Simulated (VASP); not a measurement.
These are PBEsol GGA, VASP's PBE PAW potentials (set 64) (plane waves; VASP) values and carry that method's errors.

The input files of a VASP run:

File KPOINTS:
```
Automatic
0
G
6 6 3
```

### INCAR
```
LREAL  =  F
LEFG  =  T
NELM  =  100
LORBIT  =  11   ! lm-projected
GGA  =  PS
LWAVE  =  F
LASPH  =  T
SYSTEM  =  BaS2
ISIF  =  2   ! forces and stress, cell fixed
ALGO  =  Normal   ! blocked Davidson
ISMEAR  =  -5   ! tetrahedra, Bloechl
NEDOS  =  601   ! DOS grid
PREC  =  Accurate
LCHARG  =  T
ENCUT  =  400   ! plane-wave cut-off (eV)
LMAXMIX  =  4
EDIFF  =  1E-7   ! SCF stop (eV)
```

POSCAR:
```
BaS2
7.9701830
  0.5721801756  -0.2973995855  -0.0012527538
  0.5721801756   0.2973995855  -0.0012527538
 -0.5234453188   0.0000000000   1.0000000221
Ba S
2 4
direct
  0.1414213976   0.8585786024   0.2500000000
  0.8585786024   0.1414213976   0.7500000000
  0.4840421973   0.1970732964   0.9786335548
  0.5159578027   0.8029267036   0.0213664452
  0.8029267036   0.5159578027   0.5213664452
  0.1970732964   0.4840421973   0.4786335548
```

POTCAR, in this order: Ba_sv S (PBE.64 set). Program: vasp_std.

The run wrote:

### OSZICAR
```
       N       E                     dE             d eps       ncg     rms          rms(c)
DAV:   1     0.272081397077E+03    0.27208E+03   -0.16829E+04  1768   0.119E+03
DAV:   2    -0.106866234412E+02   -0.28277E+03   -0.27928E+03  2724   0.248E+02
DAV:   3    -0.303871417514E+02   -0.19701E+02   -0.19629E+02  2228   0.711E+01
DAV:   4    -0.309723852620E+02   -0.58524E+00   -0.58465E+00  2864   0.114E+01
DAV:   5    -0.309782656488E+02   -0.58804E-02   -0.58795E-02  2298   0.112E+00    0.136E+01
DAV:   6    -0.305829674146E+02    0.39530E+00   -0.63931E-01  2150   0.325E+00    0.833E+00
DAV:   7    -0.305287148995E+02    0.54253E-01   -0.51495E-01  2250   0.330E+00    0.984E-01
DAV:   8    -0.305270074355E+02    0.17075E-02   -0.61107E-02  2206   0.115E+00    0.286E-01
DAV:   9    -0.305278595514E+02   -0.85212E-03   -0.27103E-03  2378   0.269E-01    0.117E-01
DAV:  10    -0.305284541975E+02   -0.59465E-03   -0.36689E-04  2116   0.100E-01    0.443E-02
DAV:  11    -0.305287272525E+02   -0.27305E-03   -0.22919E-04  2176   0.785E-02    0.144E-02
DAV:  12    -0.305287488041E+02   -0.21552E-04   -0.25614E-05  2320   0.252E-02    0.792E-03
DAV:  13    -0.305287497433E+02   -0.93921E-06   -0.14683E-06  2302   0.615E-03    0.155E-03
DAV:  14    -0.305287496785E+02    0.64819E-07   -0.67742E-08  1688   0.132E-03
   1 F= -.30528750E+02 E0= -.30528750E+02  d E =0.000000E+00
```

**OUTCAR**
```
------------------------ aborting loop because EDIFF is reached ----------------------------------------
  FORCE on cell =-STRESS in cart. coord.  units (eV):
  Direction    XX          YY          ZZ          XY          YZ          ZX
  --------------------------------------------------------------------------------------
  Total       -0.0045351     -0.0737045      0.0246094      0.0000000      0.0000000      0.0052411
  in kB       -0.0422173     -0.6861115      0.2290875      0.0000000      0.0000000      0.0487890
  external PRESSURE =      -0.1664137 kB  Pullay stress =       0.0000000 kB
  volume of cell :      172.11
      direct lattice vectors                 reciprocal lattice vectors
     4.560380708 -2.370329120 -0.009984677     0.109765766 -0.210941171  0.057456375
     4.560380708  2.370329120 -0.009984677     0.109765766  0.210941171  0.057456375
    -4.171954981  0.000000000  7.970183176     0.000275019  0.000000000  0.125611588
 POSITION                                       TOTAL-FORCE (eV/Angst)
 -----------------------------------------------------------------------------------
      3.51739      1.69990      1.98256        -0.000000      0.016094     -0.000000
      1.43141     -1.69990      5.96765        -0.000000     -0.016094     -0.000000
     -0.97667     -0.68021      7.79309        -0.030686     -0.014018      0.025258
      5.92548      0.68021      0.15713         0.030686      0.014018     -0.025258
      3.83950     -0.68021      4.14222         0.030686     -0.014018     -0.025258
      1.10931      0.68021      3.80800        -0.030686      0.014018      0.025258
 -----------------------------------------------------------------------------------
    total drift:                                0.000000     -0.000000     -0.000000
  FREE ENERGIE OF THE ION-ELECTRON SYSTEM (eV)
  ---------------------------------------------------
  free  energy   TOTEN  =       -30.5287496785 eV

  energy  without entropy=      -30.5287496785  energy(sigma->0) =      -30.52874968

 total charge

# of ion       s       p       d       tot
------------------------------------------
    1        2.000   5.600   0.305   7.905
    2        2.000   5.600   0.305   7.905
    3        1.338   2.335   0.000   3.673
    4        1.338   2.335   0.000   3.673
    5        1.338   2.335   0.000   3.673
    6        1.338   2.335   0.000   3.673
--------------------------------------------------
tot          9.351  20.540   0.610  30.501

 Electric field gradients after diagonalization (V/A^2)
 (convention: |V_zz| > |V_xx| > |V_yy|)
----------------------------------------------------------------------
 ion       V_xx      V_yy      V_zz     asymmetry (V_yy - V_xx)/ V_zz
----------------------------------------------------------------------
   1      20.993     0.325   -21.317       0.970
   2      20.993     0.325   -21.317       0.970
   3    -140.274  -115.394   255.668       0.097
   4    -140.274  -115.394   255.668       0.097
   5    -140.274  -115.394   255.668       0.097
   6    -140.274  -115.394   255.668       0.097
```
(Selected blocks of OUTCAR.)

The structure comes from a computed database's BaS2 entry (C2/c); how it stands against other phases isn't given here. It was relaxed first.
